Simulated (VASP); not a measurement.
These are PBEsol GGA, VASP's PBE PAW potentials (set 64) (plane waves; VASP) values and carry that method's errors. For the first row: Numerical set-up: 400 eV cut-off, 8×8×5 Γ-centred mesh, tetrahedra with Blöchl corrections, potentials Si Ta_pv.

| system | energy (eV/atom) |
|---|---|
| TaSi2 (space group P6_222) | -8.5957 |
| Si (diamond) | -5.7459 |
| Ta (bcc) | -12.5512 |

The references are the elements' solids at the same level; no temperature or zero-point terms are added.

### Question
What is the formation energy per atom of TaSi2?

### Answer
The references average (6×(-5.7459) + 3×(-12.5512))/9 = -8.0143 eV, so the formation energy is -8.5957 − (-8.0143) = -0.581 eV/atom.
